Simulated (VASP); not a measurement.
# Co3W (P-6m2) in VASP: notebook, part 2 of 2

VASP 6.6.1.

## (4) Relaxation of cell and atoms, PBE, collinear spin, ferrimagnetic start

INCAR reads:

```
ALGO = Normal
EDIFF = 1E-7
EDIFFG = -0.04
ENCUT = 600
GGA = PE
GGA_COMPAT = False
IBRION = 2
ISIF = 3
ISMEAR = 0
ISPIN = 2
LASPH = True
LCHARG = False
LMAXMIX = 4
LORBIT = 11
LREAL = False
LWAVE = False
MAGMOM = -3 3 3 0
NELM = 200
NELMIN = 4
NSW = 90
PREC = Accurate
SIGMA = 0.1
```

KPOINTS reads:

```
k-points
0
Gamma
  6 6 2
```

POSCAR reads:

```
Co3W
1.0
    2.6166875800      0.0000000000      0.0000000000
   -1.3083437900      2.2661179200      0.0000000000
    0.0000000000      0.0000000000      8.2155806700
Co W
3 1
Direct
    0.3333333300      0.6666666700      0.7500000000
    0.3333333300      0.6666666700      0.2500000000
    0.6666666700      0.3333333300      0.0000000000
    0.6666666700      0.3333333300      0.5000000000
```

Potentials or basis: VASP PAW PBE potentials, release 64 (Co, W_sv).

The run is started by

```bash
$ cat potpaw_PBE.64/Co/POTCAR potpaw_PBE.64/W_sv/POTCAR > POTCAR
$ mpirun -np 1 vasp_std > vasp.out
```

OUTCAR:

```text
EDIFF = 1E-7
   EDIFFG = -0.04
   ENCUT = 600
   GGA = PE
   IBRION = 2
   ISIF = 3
   ISMEAR = 0
   ISPIN = 2
   LASPH = True
   LORBIT = 11
   LREAL = False
   NELM = 200
   NELMIN = 4
   NSW = 90
   PREC = Accurate

 ion  position               nearest neighbor table
   1  0.333  0.667  0.750-   3 2.55   4 2.55   3 2.55   4 2.55   3 2.55   4 2.55
   2  0.333  0.667  0.250-   3 2.55   4 2.55   3 2.55   4 2.55   3 2.55   4 2.55
   3  0.667  0.333  0.000-   1 2.55   2 2.55   1 2.55   2 2.55   1 2.55   2 2.55
   4  0.667  0.333  0.500-   1 2.55   2 2.55   1 2.55   2 2.55   1 2.55   2 2.55

  LATTYP: Found a hexagonal cell.
 ALAT       =     2.6166875800
 C/A-ratio  =     3.1396872645

  Lattice vectors:

 A1 = (   2.6166875800,   0.0000000000,   0.0000000000)
 A2 = (  -1.3083437900,   2.2661179200,   0.0000000000)
 A3 = (   0.0000000000,   0.0000000000,   8.2155806700)

Analysis of symmetry for initial positions (statically):
=====================================================================
 Subroutine PRICEL returns:
 Original cell was already a primitive cell.

 Routine SETGRP: Setting up the symmetry group for a
 hexagonal supercell.

 Subroutine GETGRP returns: Found 12 space group operations
 (whereof 12 operations were pure point group operations)
 out of a pool of 24 trial point group operations.

The static configuration has the point symmetry D_3h.

Analysis of symmetry for dynamics (positions and initial velocities):
=====================================================================
 Subroutine PRICEL returns:
 Original cell was already a primitive cell.

 Routine SETGRP: Setting up the symmetry group for a
 hexagonal supercell.

 Subroutine GETGRP returns: Found 12 space group operations
 (whereof 12 operations were pure point group operations)
 out of a pool of 24 trial point group operations.

The dynamic configuration has the point symmetry D_3h.

Analysis of structural, dynamic, and magnetic symmetry:
=====================================================================
 Subroutine PRICEL returns:
 Original cell was already a primitive cell.

 Routine SETGRP: Setting up the symmetry group for a
 hexagonal supercell.

 Subroutine GETGRP returns: Found  6 space group operations
 (whereof  6 operations were pure point group operations)
 out of a pool of 24 trial point group operations.

The overall configuration has the point symmetry C_3v.

 Subroutine INISYM returns: Found  6 space group operations
 (whereof  6 operations are pure point group operations),
 and found     1 'primitive' translations

----------------------------------------------------------------------------------------

                                     Primitive cell

  volume of cell :      48.7161

  direct lattice vectors                    reciprocal lattice vectors
     2.616687580  0.000000000  0.000000000     0.382162551  0.220641651  0.000000000
    -1.308343790  2.266117920  0.000000000     0.000000000  0.441283303  0.000000000
     0.000000000  0.000000000  8.215580670     0.000000000  0.000000000  0.121719942

  length of vectors
     2.616687580  2.616687582  8.215580670     0.441283303  0.441283303  0.121719942

  position of ions in fractional coordinates (direct lattice)
     0.333333330  0.666666670  0.750000000
[... 68 lines left out ...]
   LASPH  =      T    aspherical Exc in radial PAW
   ENCUT  =  600.0 eV  44.10 Ry    6.64 a.u.   5.23  5.23 16.41*2*pi/ulx,y,z
   NELM   =    200;   NELMIN=  4; NELMDL= -5     # of ELM steps
   EDIFF  = 0.1E-06   stopping-criterion for ELM
   LREAL  =      F    real-space projection
   EDIFFG = -.4E-01   stopping-criterion for IOM
   NSW    =     90    number of steps for IOM
   IBRION =      2    ionic relax: 0-MD 1-quasi-New 2-CG
   NFREE  =      1    steps in history (QN), initial steepest desc. (CG)
   ISIF   =      3    stress and relaxation
   ISYM   =      2    0-nonsym 1-usesym 2-fastsym
   POTIM  = 0.5000    time-step for ionic-motion
   TEBEG  =    0.0;   TEEND  =   0.0 temperature during run
   PSTRESS=    0.0 pullay stress
   NELECT =      41.0000    total number of electrons
   NUPDOWN=      -1.0000    fix difference up-down
   EMIN   =  10.00;   EMAX   =-10.00  energy-range for DOS
   EFERMI =   0.00;   METHOD = LEGACY
   ISMEAR =     0;   SIGMA  =   0.10  broadening in eV -4-tet -1-fermi 0-gaus
   EFERMI_NEDOS =   21; number of points for ismear=-14 and -15
   IALGO  =     38    algorithm
   IMIX   =      4    mixing-type and parameters
     AMIX     =   0.40;   BMIX     =  1.00
     AMIX_MAG =   1.60;   BMIX_MAG =  1.00
  volume/ion in A,a.u.               =      12.18        82.19
  Fermi-wavevector in a.u.,A,eV,Ry     =   1.545653  2.920860 32.504891  2.389042
  Thomas-Fermi vector in A             =   2.651001
   LORBIT       =     11    0 simple, 1 ext, 2 COOP (PROOUT), +10 PAW based schemes
   GGA     = PE    functional components
   LHFCALC =     F    Hartree Fock is set to
   AEXX    =    0.0000 exact exchange contribution
   IVDW    =     0    specifies the selected vdW correction
   LEPSILON=     F    determine dielectric tensor
   LRPA    =     F    only Hartree local field effects (RPA)
 conjugate gradient relaxation of ions
 spin polarized calculation
 Gauss-broadening in eV      SIGMA  =   0.10
  energy-cutoff  :      600.00
  volume of cell :       48.72
 maximum number of plane-waves:      1652
 NGX is ok and might be reduce to    24
   NGX = 11   NGY = 11   NGZ = 33

--------------------------------------- Ionic step        1  -------------------------------------------

 number of electron      41.0000005 magnetization       2.9220789

 Free energy of the ion-electron system (eV)
  ---------------------------------------------------
  ext. energy  EPLUGINS =         0.00000000
  ---------------------------------------------------
  free energy    TOTEN  =       -33.06378845 eV

  energy without entropy =      -33.03722402  energy(sigma->0) =      -33.05050624

------------------------ aborting loop because EDIFF is reached ----------------------------------------

  FORCE on cell =-STRESS in cart. coord.  units (eV):
  Direction    XX          YY          ZZ          XY          YZ          ZX
  --------------------------------------------------------------------------------------
  -------------------------------------------------------------------------------------
  Total        1.9326675      1.9326675      1.1143131     -0.0000000      0.0000000      0.0000000
  in kB       63.5616399     63.5616401     36.6475682     -0.0000000      0.0000000      0.0000000
  external PRESSURE =      54.5902827 kB  Pullay stress =       0.0000000 kB
[... 63 lines left out ...]
--------------------------------------- Ionic step        3  -------------------------------------------

 number of electron      40.9999993 magnetization       3.5179335

 E-fermi :   9.8294     XC(G=0): -13.1696

 val. band max:        9.8246339514   @ k =   0.3333   0.3333   0.0000
 cond. band min:       9.8778471693   @ k =   0.3333   0.3333   0.5000
 fundamental gap:      0.0532132179
 Fermi energy:         9.8294402777

 spin component 1

 k-point     1 :       0.0000    0.0000    0.0000
  band No.  band energies     occupation
      1     -63.9029      1.00000
      2     -28.2405      1.00000
      3     -27.3022      1.00000
      4     -27.3022      1.00000
      5       0.9839      1.00000
      6       3.0746      1.00000
[... 1031 lines left out ...]
--------------------------------------- Ionic step        9  -------------------------------------------

 number of electron      40.9999998 magnetization       3.7186111

 Free energy of the ion-electron system (eV)
  ---------------------------------------------------
  ext. energy  EPLUGINS =         0.00000000
  ---------------------------------------------------
  free energy    TOTEN  =       -33.20090617 eV

  energy without entropy =      -33.17548336  energy(sigma->0) =      -33.18819477

 E-fermi :  10.1711     XC(G=0): -13.3119

 val. band max:       10.1587032050   @ k =   0.3333   0.3333   0.5000
 cond. band min:      10.1748927305   @ k =   0.0000   0.0000   0.5000
 fundamental gap:      0.0161895255
 Fermi energy:        10.1710990019

 spin component 1

 k-point     1 :       0.0000    0.0000    0.0000
  band No.  band energies     occupation
      1     -63.5826      1.00000
      2     -27.9365      1.00000
      3     -26.9148      1.00000
      4     -26.9148      1.00000
      5       1.2427      1.00000
      6       3.2320      1.00000
[... 835 lines left out ...]
  FREE ENERGIE OF THE ION-ELECTRON SYSTEM (eV)
  ---------------------------------------------------
  free  energy   TOTEN  =       -33.2009061709 eV

  energy  without entropy=      -33.1754833640  energy(sigma->0) =      -33.18819477

 reached required accuracy - stopping structural energy minimisation

 total charge

# of ion       s       p       d       tot
------------------------------------------
    1        0.463   0.483   7.277   8.223
    2        0.463   0.483   7.277   8.223
    3        0.463   0.454   7.225   8.142
    4        2.444   6.333   3.512  12.289
--------------------------------------------------
tot          3.833   7.753  25.292  36.878

 magnetization (x)

# of ion       s       p       d       tot
------------------------------------------
    1       -0.009  -0.035   1.250   1.206
    2       -0.009  -0.035   1.250   1.206
    3       -0.012  -0.046   1.662   1.604
    4       -0.014  -0.041  -0.109  -0.163
--------------------------------------------------
tot         -0.043  -0.157   4.052   3.853
```

OSZICAR:

```text
N       E                     dE             d eps       ncg     rms          rms(c)
DAV:   1     0.380952675831E+03    0.38095E+03   -0.22680E+04  1464   0.229E+03
DAV:   2    -0.702973151525E+01   -0.38798E+03   -0.37949E+03  1456   0.502E+02
[... 151 lines left out ...]
DAV:   8    -0.332010076349E+02   -0.89680E-04   -0.70853E-04  2226   0.361E-01    0.144E-01
DAV:   9    -0.332009060689E+02    0.10157E-03   -0.62686E-04  2204   0.338E-01    0.111E-02
DAV:  10    -0.332009065297E+02   -0.46081E-06   -0.71466E-06  1464   0.222E-02    0.767E-03
DAV:  11    -0.332009063305E+02    0.19914E-06   -0.69291E-07  1638   0.821E-03    0.283E-03
DAV:  12    -0.332009061889E+02    0.14164E-06   -0.17831E-07   766   0.714E-03    0.111E-03
DAV:  13    -0.332009061709E+02    0.18026E-07   -0.77699E-08   742   0.260E-03
   9 F= -.33200906E+02 E0= -.33188195E+02  d E =-.227118E-03  mag=     3.7186
```

CONTCAR:

```text
Co3W
   1.00000000000000
     2.6367986662496805    0.0000000000000000    0.0000000000000000
    -1.3183993331248403    2.2835346316319365    0.0000000000000000
     0.0000000000000000    0.0000000000000000    8.2281816188472341
  Co              W
     3     1
Direct
     0.3333333300000021    0.6666666699999979    0.7634424488317889
     0.3333333300000021    0.6666666699999979    0.2365571996470831
     0.6666666699999979    0.3333333300000021    0.9999999286903196
     0.6666666699999979    0.3333333300000021    0.5000004228308086

  0.00000000E+00  0.00000000E+00  0.00000000E+00
  0.00000000E+00  0.00000000E+00  0.00000000E+00
  0.00000000E+00  0.00000000E+00  0.00000000E+00
  0.00000000E+00  0.00000000E+00  0.00000000E+00
```

It took 4.8 min on 1 thread of AMD EPYC 9R45 (Zen 5), shared host; peak memory 0.24 GiB.

What came out:

| Property | Result |
| --- | --- |
| Free energy | -33.2009 eV |
| Relaxed volume | 12.39 Å³/atom |
| Relaxed cell | a = 2.637 Å, b = 2.637 Å, c = 8.228 Å, α = 90.00°, β = 90.00°, γ = 120.00° |
| Space group after relaxing (to 0.1 Å) | P-6m2 (No. 187) |
| Energy gained by relaxing | 34.3 meV/atom |
| Ionic steps | 9 |
| Pressure after relaxing | 0.0 GPa |
| Largest force after relaxing | 0.019 eV/Å |
| Net moment | 3.72 μB per cell |
| Site moments | Co +1.21, +1.60 (each value once); W -0.16 μB |
| Valence electrons inside the program's atomic spheres | Co 8.22, 8.14 (each value once); W 12.29 |

Forces on the atoms (eV/Å):
```
Co   0.000  0.000  0.019
Co   0.000  0.000 -0.019
Co   0.000  0.000  0.000
W    0.000  0.000  0.000
```

The path:
| step | energy change (eV) | largest force (eV/Å) | pressure (GPa) | volume (Å³) |
| --- | --- | --- | --- | --- |
| 1 | 0.0000 | 1.0857 | 5.46 | 48.72 |
| 2 | -0.0562 | 0.3872 | -7.83 | 51.70 |
| 3 | -0.0751 | 0.5950 | -3.76 | 50.71 |
| 4 | -0.1281 | 0.2190 | -1.35 | 49.89 |
| 5 | -0.1334 | 0.0361 | -0.06 | 49.54 |
| 6 | -0.1367 | 0.0305 | 0.42 | 49.45 |
| 7 | -0.1369 | 0.0289 | 0.53 | 49.42 |
| 8 | -0.1367 | 0.0057 | -0.73 | 49.71 |
| 9 | -0.1371 | 0.0194 | 0.00 | 49.54 |

Final structure:
```cif
data_structure
_symmetry_space_group_name_H-M 'P 1'
_symmetry_Int_Tables_number 1
_cell_length_a 2.6368
_cell_length_b 2.6368
_cell_length_c 8.2282
_cell_angle_alpha 90.000
_cell_angle_beta 90.000
_cell_angle_gamma 120.000
_cell_volume 49.54
loop_
_atom_site_label
_atom_site_type_symbol
_atom_site_fract_x
_atom_site_fract_y
_atom_site_fract_z
_atom_site_occupancy
Co1 Co 0.33333 0.66667 0.76344 1
Co2 Co 0.33333 0.66667 0.23656 1
Co3 Co 0.66667 0.33333 0.00000 1
W1 W 0.66667 0.33333 0.50000 1
```

Caveat: the k points lie up to 0.46 Å⁻¹ apart in the final cell; spin-orbit coupling is left out, which moves the levels of the heavy elements.

## (5) Overview

| task | cell | gap on the mesh (eV) | pressure (GPa) | moment (μB) | largest force (eV/Å) |
| --- | --- | --- | --- | --- | --- |
| single point | a = 2.617, b = 2.617, c = 8.216 Å, angles 90.0, 90.0, 120.0°, 4 atoms, atomic positions A | none | 5.5 | 2.92 | 1.09 |
| single point | a = 2.635, b = 2.635, c = 8.243 Å, angles 90.0, 90.0, 120.0°, 4 atoms, atomic positions B | none | 0.0 | 3.74 | 0.03 |
| relaxation of cell and atoms | relaxed from a = 2.617, b = 2.617, c = 8.216 Å, angles 90.0, 90.0, 120.0°, 4 atoms, atomic positions A | none | 0.0 | 3.72 | 0.02 |

Alike in all rows: level PBE; potentials or basis VASP PAW PBE potentials, release 64 (Co, W_sv); spin collinear, ferrimagnetic start; k mesh 6 × 6 × 2; cutoff (eV) 600; smearing gaussian 0.1 eV.

Caveats: all runs use coarse meshes; spin-orbit coupling is left out, which moves the levels of the heavy elements; forces of over 1 eV/Å act on the atoms, so gaps and moduli don't describe the material at rest (at least some runs).

Total energies depend on the potentials used, so only differences within one code and one set of settings carry meaning.
